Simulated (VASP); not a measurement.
All values below come from PBEsol GGA, VASP's PBE PAW potentials (set 64) (plane waves; VASP).

A VASP calculation is set up with these files.

### POSCAR
```
TiS2 monolayer
37.4783990
  0.0894758998   0.0000000000   0.0000000000
 -0.0447379499   0.0774884118   0.0000000000
  0.0000000000   0.0000000000   0.4999999991
S Ti
2 1
direct
  0.6666670000   0.3333330000   0.4241473611
  0.3333330000   0.6666670000   0.5758526389
  0.0000000000   0.0000000000   0.5000000000
```

### KPOINTS
```
Automatic mesh
0
Gamma
18 18 1
0 0 0
```

INCAR:
```
! general
SYSTEM  = TiS2 monolayer
PREC    = Normal
ENCUT   = 400
LREAL   = .FALSE.
LASPH   = .TRUE.

! electronic loop
EDIFF   = 1E-6
NELM    = 100
NELMIN  = 4
ALGO    = Normal
LMAXMIX = 4

! smearing
ISMEAR  = 1
SIGMA   = 0.1

! functional
GGA     = PS

! output
LWAVE   = .FALSE.
LCHARG  = .FALSE.
LORBIT  = 11
LVHAR   = .TRUE.
```

POTCAR, in this order: S Ti_sv (PBE.64 set). Program: vasp_std. Read from the step before: WAVECAR.

The run wrote:

### OSZICAR
```
       N       E                     dE             d eps       ncg     rms          rms(c)
DAV:   1    -0.210679604724E+02   -0.21068E+02   -0.32832E-03  1216   0.933E-01    0.916E-03
DAV:   2    -0.210679600629E+02    0.40949E-06   -0.16389E-05  1552   0.328E-02    0.609E-03
DAV:   3    -0.210679594550E+02    0.60789E-06   -0.76100E-06  1160   0.207E-02    0.272E-03
DAV:   4    -0.210679595469E+02   -0.91880E-07   -0.53494E-07   592   0.690E-03
   1 F= -.21067960E+02 E0= -.21068043E+02  d E =0.250107E-03
```

OUTCAR:
```
------------------------ aborting loop because EDIFF is reached ----------------------------------------
  FORCE on cell =-STRESS in cart. coord.  units (eV):
  Direction    XX          YY          ZZ          XY          YZ          ZX
  --------------------------------------------------------------------------------------
  Total        0.0179708      0.0179708     -0.0505822      0.0000000     -0.0000000      0.0000000
  in kB        0.1577692      0.1577693     -0.4440713      0.0000000     -0.0000000      0.0000000
  external PRESSURE =      -0.0428443 kB  Pullay stress =       0.0000000 kB
  volume of cell :      182.50
      direct lattice vectors                 reciprocal lattice vectors
     3.353413474  0.000000000  0.000000000     0.298203609  0.172167913  0.000000000
    -1.676706737  2.904141617  0.000000000     0.000000000  0.344335825  0.000000000
     0.000000000  0.000000000 18.739199465     0.000000000  0.000000000  0.053364073
  FREE ENERGIE OF THE ION-ELECTRON SYSTEM (eV)
  ---------------------------------------------------
  free  energy   TOTEN  =       -21.0679595469 eV

  energy  without entropy=      -21.0682096538  energy(sigma->0) =      -21.06804292

 total charge

# of ion       s       p       d       tot
------------------------------------------
    1        1.350   2.364   0.000   3.714
    2        1.350   2.364   0.000   3.714
    3        2.195   6.210   1.837  10.242
--------------------------------------------------
tot          4.895  10.938   1.837  17.670
```
(Selected blocks of OUTCAR.)

The cell is a sheet with vacuum, built from TiS2 (1T layered).
